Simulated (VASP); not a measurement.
Level of theory: SCAN meta-GGA, VASP's PBE PAW potentials (set 64) (plane waves; VASP 6.6.1).

A VASP calculation is set up with these files.

INCAR:
```
SYSTEM  =  TaC
PREC  =  Accurate; ENCUT  =  520; LREAL  =  .FALSE.
LASPH  =  .TRUE.
EDIFF  =  1E-7; NELM  =  100; ALGO  =  Normal
LMAXMIX  =  6; LMIXTAU  =  .TRUE.
ISMEAR  =  -5
METAGGA  =  SCAN
ISIF  =  2
LWAVE  =  .FALSE.; LCHARG  =  .FALSE.; LORBIT  =  11
NEDOS  =  601
```

KPOINTS_OPT:
```
k-points along high-symmetry lines
10
Line-mode
Reciprocal
  0.000000   0.000000   0.000000 ! GAMMA
  0.500000   0.000000   0.500000 ! X

  0.500000   0.000000   0.500000 ! X
  0.625000   0.250000   0.625000 ! U

  0.375000   0.375000   0.750000 ! K
  0.000000   0.000000   0.000000 ! GAMMA

  0.000000   0.000000   0.000000 ! GAMMA
  0.500000   0.500000   0.500000 ! L

  0.500000   0.500000   0.500000 ! L
  0.500000   0.250000   0.750000 ! W

  0.500000   0.250000   0.750000 ! W
  0.500000   0.000000   0.500000 ! X
```

**KPOINTS**
```
Automatic mesh
0
Gamma
  16 16 16
```

File POSCAR:
```
TaC
2.223170
  0.0000000000   1.0000000870   1.0000000870
  1.0000000870   0.0000000000   1.0000000870
  1.0000000870   1.0000000870   0.0000000000
Ta C
1 1
Cartesian
  0.0000000000   0.0000000000   0.0000000000
  1.0000000870   1.0000000870   1.0000000870
```

POTCAR, in this order: Ta_pv C (PBE.64 set). Program: vasp_std.

**Question.** What will the output report for the number of irreducible k-points (NKPTS), number of bands (NBANDS), largest plane-wave count, number of space-group operations, FFT grid (NGX, NGY, NGZ)?

**Answer.** 
```
Item                                          Result
--------------------------------------  ------------
number of irreducible k-points (NKPTS)           145
number of bands (NBANDS)                          11
largest plane-wave count                         609
number of space-group operations                  48
FFT grid (NGX, NGY, NGZ)                24 × 24 × 24
```

The structure comes from a measured TaC entry (Fm-3m) of the Crystallography Open Database, whose conditions weren't checked. It was relaxed first. The electron count is odd and the run is not spin-polarised, which forces a metal.
